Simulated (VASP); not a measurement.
Here is the system:

```
CELL_PARAMETERS angstrom
      1.83576    -3.17964     0.00000
      1.83576     3.17964     0.00000
      0.00000     0.00000     4.73082
ATOMIC_POSITIONS crystal
  Mn 0.00000 0.00000 0.50000
  Mn 0.00000 0.00000 0.00000
  Sb 0.33333 0.66667 0.25000
  Sb 0.66667 0.33333 0.75000
```
Starting moments (μB, in the order of the record's atoms Mn Mn Sb Sb): 3.2 3.2 -0.1 -0.1.

All values below come from PBE GGA, VASP's PBE PAW potentials (set 64) (plane waves; VASP). Settings: 500 eV cut-off, 10×10×7 Γ-centred mesh, first-order Methfessel-Paxton smearing of 0.10 eV, potentials Mn_pv Sb.

Energy and stress use the plane-wave basis of the starting cell.

Problem. The ions, cell shape and volume at an external pressure of 45.0 GPa are relaxed. Which structure does the run end with?

Solution. 
```
CELL_PARAMETERS angstrom
      1.90583    -3.30099     0.00000
      1.90583     3.30099     0.00000
      0.00000     0.00000     4.55818
ATOMIC_POSITIONS crystal
  Mn 0.00000 0.00000 0.50000
  Mn 0.00000 0.00000 0.00000
  Sb 0.33333 0.66667 0.25000
  Sb 0.66667 0.33333 0.75000
```
Space group P6_3/mmc (194), at a tolerance of 0.03 Å. The cell ends with 0.00 μB, on the sites 0.00 0.00 0.00 0.00 μB.

Problem. How do energy and volume change from the first to the last step?

Solution. The energy (σ→0) changes by -196.4 meV/atom and the volume by +3.8 %, in 9 ionic steps.

| step | E(σ→0) (eV) | max force (eV/Å) | pressure (GPa) | volume (Å³) |
|---|---|---|---|---|
| 1 | -23.3164 | 0.000 | 57.39 | 55.23 |
| 2 | -25.3024 | 0.000 | 15.39 | 64.16 |
| 3 | -24.1306 | 0.000 | 42.27 | 57.75 |
| 4 | -24.0990 | 0.000 | 42.85 | 57.63 |
| 5 | -24.1306 | 0.000 | 44.16 | 57.48 |
| 6 | -24.1170 | 0.000 | 44.72 | 57.41 |
| 7 | -24.1153 | 0.000 | 44.76 | 57.40 |
| 8 | -24.0695 | 0.000 | 45.66 | 57.24 |
| 9 | -24.1021 | 0.000 | 45.02 | 57.35 |

The compound is MnSb in the NiAs type structure. This run relaxes it under an external pressure of 45 GPa. Symmetry was kept, so distortions that lower it aren't found.
